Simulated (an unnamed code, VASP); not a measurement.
**Two plane-wave programs on Be2H3Br**

INCAR

```
PREC = Accurate
ENCUT = 600
EDIFF = 1E-6
ISMEAR = 0
SIGMA = 0.1
LREAL = F
LASPH = T
NELM = 100
ALGO = Normal
ISIF = 3
LWAVE = F
LCHARG = F
GGA = PE
IBRION = 2
NSW = 100
EDIFFG = -0.01
```

Contents of KPOINTS:

```
regular mesh
0
Gamma
  12 12 12
```

POSCAR

```
Be2H3Br
1.0
    2.7266276841      1.5742192274      2.4374054586
   -2.7266276841      1.5742192274      2.4374054586
    0.0000000000     -3.1484384547      2.4374054586
Be H Br
2 3 1
Direct
    0.3477532748      0.3477532748      0.3477532748
    0.6522467252      0.6522467252      0.6522467252
    0.5000000000      0.0000000000      0.0000000000
    0.0000000000      0.5000000000      0.0000000000
    0.0000000000      0.0000000000      0.5000000000
    0.0000000000      0.0000000000      0.0000000000
```

Input for the unnamed code:

```yaml
crystal:
  lattice:
    - [2.7266276841, 1.5742192274, 2.4374054586]
    - [-2.7266276841, 1.5742192274, 2.4374054586]
    - [0.0, -3.1484384547, 2.4374054586]
  atoms:
    - { symbol: Be, position: [0.3477532748, 0.3477532748, 0.3477532748] }
    - { symbol: Be, position: [0.6522467252, 0.6522467252, 0.6522467252] }
    - { symbol: H, position: [0.5, 0.0, 0.0] }
    - { symbol: H, position: [0.0, 0.5, 0.0] }
    - { symbol: H, position: [0.0, 0.0, 0.5] }
    - { symbol: Br, position: [0.0, 0.0, 0.0] }
basis:
  ecutwfc: 420
kpoints:
  mp_grid: { grid: [12, 12, 12] }
hamiltonian:
  xc: pbe
scf:
  occupations: { method: gaussian, width: 0.1 }
output:
  forces: true
  stress: true
  eigenvalues: true
  write_density: true
  write_potential: true
  elf: true
  volumetric_format: npy
relax:
  adjacent_minimum: "off"
  f_tol: 0.01
  max_steps: 80
  cell: { stress_tol: 0.05 }
```

Change from the starting cell: species swapped into the Dy2FeCo3 type (R-3m, No. 166).

Alike in both runs: task relaxation of cell and atoms; functional PBE; k mesh 12 × 12 × 12; occupations gaussian, width 0.1 eV; no spin polarisation.

|  | VASP | unnamed code |
| --- | --- | --- |
| version | VASP 6.6.1 | unnamed code |
| potentials or method | VASP PAW PBE potentials, release 64 (Be, H, Br) | scalar-relativistic, plane waves, PAW |
| plane-wave cutoff (eV) | 600 | 420 |
| valence electrons in the cell | 14 | 14 |

The unnamed code gave:

- gap on the k mesh at the Fermi level, each at its own relaxed structure (eV): none
- relaxed volume (Å³/atom): 12.14
- relaxed cell length with the largest relative difference (Å): 4.188
- energy change over the relaxation (meV/atom): -21

**Question.** Which values does VASP return?

**Answer.** gap on the k mesh at the Fermi level, each at its own relaxed structure (eV): none; relaxed volume (Å³/atom): 12.08; relaxed cell length with the largest relative difference (Å): 4.179; energy change over the relaxation (meV/atom): -20.

A gap of «none» marks a metal or a gap that the smearing closes.

Caveats: the volume moved by over 15 % (VASP).

Time and hardware:

|  | unnamed code | VASP |
| --- | --- | --- |
| wall time | 113 s | not given |
| run on | 1 thread | 1 core |
| processor | Arm Neoverse V2 | Intel Xeon Platinum 8488C (Sapphire Rapids) |
| launch command | `dft run input.yaml --threads 1 --pin off --max-ram 2048MiB --backend cpu --events-out ev --progress --plain --runs-dir out` | `mpirun -np 1 vasp_std > vasp.out` |

Each run was timed once on a host shared with other jobs, which can slow it. The unnamed code's time covers its whole relaxation, of 11 steps. The unnamed code was a development build.
